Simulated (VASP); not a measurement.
These are PBEsol GGA, VASP's PBE PAW potentials (set 64) (plane waves; VASP 6.6.1) values and carry that method's errors.

The input files of a VASP run:

**INCAR**
```
ALGO=Normal
EDIFF=1E-6
EDIFFG=-0.02
ENCUT=500
GGA=PS
IBRION=2
ISIF=3
ISMEAR=0
LASPH=T
LCHARG=F
LMAXMIX=6
LREAL=F
LWAVE=F
NELM=100
NSW=40
PREC=Accurate
PSTRESS=50
SIGMA=0.05
SYSTEM=WSe2
```

### KPOINTS
```
Automatic mesh
0
gamma
 8 8 2
```

**POSCAR**
```
WSe2
1.0
  1.6127692825  -2.7933978480   0.0000000000
  1.6127692825   2.7933978480   0.0000000000
  0.0000000000   0.0000000000  12.3454745136
W Se
2 4
Direct
  0.3333330000   0.6666670000   0.2500000000
  0.6666670000   0.3333330000   0.7500000000
  0.3333330000   0.6666670000   0.8864436091
  0.6666670000   0.3333330000   0.3864436091
  0.6666670000   0.3333330000   0.1135563909
  0.3333330000   0.6666670000   0.6135563909
```

POTCAR, in this order: W_sv Se (PBE.64 set). Program: vasp_std.

Without a dispersion term in the relaxation, distances and binding between the weakly bound layers, chains or molecules are unreliable, and so is what depends on them.

Problem. What does the run give for the energy per atom (σ→0), without the pressure–volume term?

Solution. 
```json
{
 "energy per atom (σ→0)": "-7.734 eV/atom"
}
```

**OSZICAR**
```
...
DAV:   8    -0.464020228468E+02    0.16217E+00   -0.74985E-01  1556   0.473E+00    0.121E+00
DAV:   9    -0.464030881645E+02   -0.10653E-02   -0.54768E-02  1547   0.118E+00    0.757E-01
DAV:  10    -0.464012925161E+02    0.17956E-02   -0.15355E-02  1606   0.811E-01    0.136E-01
DAV:  11    -0.464012735499E+02    0.18966E-04   -0.15657E-03  1511   0.244E-01    0.145E-01
DAV:  12    -0.464012435983E+02    0.29952E-04   -0.66514E-05  1571   0.517E-02    0.810E-02
DAV:  13    -0.464012353986E+02    0.81997E-05   -0.94720E-05  1523   0.548E-02    0.100E-02
DAV:  14    -0.464012349347E+02    0.46383E-06   -0.31295E-06  1191   0.122E-02
   1 F= -.42929854E+02 E0= -.42929854E+02  d E =-.429299E+02
```

With PSTRESS set, F and E0 in the last line of OSZICAR are enthalpies, which include the pressure–volume term; the energies in the DAV lines don't.

The compound is WSe2 in the 2H layered structure. It was relaxed first under an external pressure of 5 GPa.
